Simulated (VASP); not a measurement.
Wanted: the native input for a VASP 6.6.1 run.

| Item | Value |
| --- | --- |
| Task | relaxation of cell and atoms |
| Functional | LDA |
| Potentials or basis | VASP PAW LDA potentials, release 64 (Ba_sv, In_d, As) |
| Cutoff | 600 eV |
| k mesh | 4 × 6 × 2 |
| Occupations | gaussian, width 0.03 eV |
| Spin | no spin polarisation |
| Further INCAR settings | ALGO = Normal; EDIFF = 1e-06; IBRION = 2; EDIFFG = -0.01; NSW = 90; ISIF = 3 |

The structure of BaIn2As2 lies in POSCAR:

```
BaIn2As2
1.0
   10.2746000000      0.0000000000      0.0000000000
    0.0000000000      4.3005000000      0.0000000000
   -1.2937670400      0.0000000000     13.2687750700
Ba In As
4 8 8
Direct
    0.1856900000      0.5000000000      0.7856800000
    0.8143100000      0.5000000000      0.2143200000
    0.5000000000      0.0000000000      0.0000000000
    0.0000000000      0.0000000000      0.5000000000
    0.2022300000      0.5000000000      0.3326300000
    0.7977700000      0.5000000000      0.6673700000
    0.4123000000      0.5000000000      0.2231200000
    0.5877000000      0.5000000000      0.7768800000
    0.1154900000      0.0000000000      0.0687500000
    0.8845100000      0.0000000000      0.9312500000
    0.3937200000      0.0000000000      0.5581000000
    0.6062800000      0.0000000000      0.4419000000
    0.2336000000      0.5000000000      0.5343200000
    0.7664000000      0.5000000000      0.4656800000
    0.2697000000      0.5000000000      0.0373000000
    0.7303000000      0.5000000000      0.9627000000
    0.0560900000      0.0000000000      0.2635600000
    0.9439100000      0.0000000000      0.7364400000
    0.5720900000      0.0000000000      0.2392300000
    0.4279100000      0.0000000000      0.7607700000
```

The cell comes from a database or a generator and needn't be the stable form of this composition.

These files were run (other wordings do the same):

INCAR

```
PREC     = Accurate       # precision mode
ENCUT    = 600            # plane-wave cutoff, eV
EDIFF    = 1E-6           # SCF threshold, eV
ISMEAR   = 0              # smearing method
SIGMA    = 0.03           # smearing width, eV
LREAL    = F              # projectors in reciprocal space
LASPH    = T              # aspherical terms in the spheres
NELM     = 80             # most SCF steps
ALGO     = Normal         # electronic algorithm
ISIF     = 3              # what is computed and relaxed
LWAVE    = F              # write WAVECAR
LCHARG   = F              # write CHGCAR
GGA      = CA             # functional
IBRION   = 2              # ionic algorithm
NSW      = 90             # ionic steps
EDIFFG   = -0.01          # ionic threshold
```

KPOINTS

```
regular mesh
0
Gamma
  4 6 2
```

Potentials or basis: VASP PAW LDA potentials, release 64 (Ba_sv, In_d, As).

The run is started by

```bash
$ cat potpaw_LDA.64/Ba_sv/POTCAR potpaw_LDA.64/In_d/POTCAR potpaw_LDA.64/As/POTCAR > POTCAR
$ mpirun -np 8 vasp_std > vasp.out
```

It gave:

```yaml
Relaxed_volume: 28.47 Å³/atom
Relaxed_cell: a = 10.132 Å, b = 4.277 Å, c = 13.196 Å, α = 90.00°, β = 95.23°, γ = 90.00°
Space_group_after_relaxing_to_0.05_Å: P2/m (No. 10)
Energy_gained_by_relaxing: 4.0 meV/atom
Ionic_steps: 13
Pressure_after_relaxing: 0.0 GPa
Largest_force_after_relaxing: 0.007 eV/Å
Band_gap_on_the_k_mesh: 0.01 eV, direct
```

Caveat: spin-orbit coupling is left out, which moves the levels of the heavy elements.

Wall time 58 min on 8 MPI ranks on Intel(R) Xeon(R) 6975P-C (Granite Rapids) (shared host), peak memory 0.51 GiB a rank.
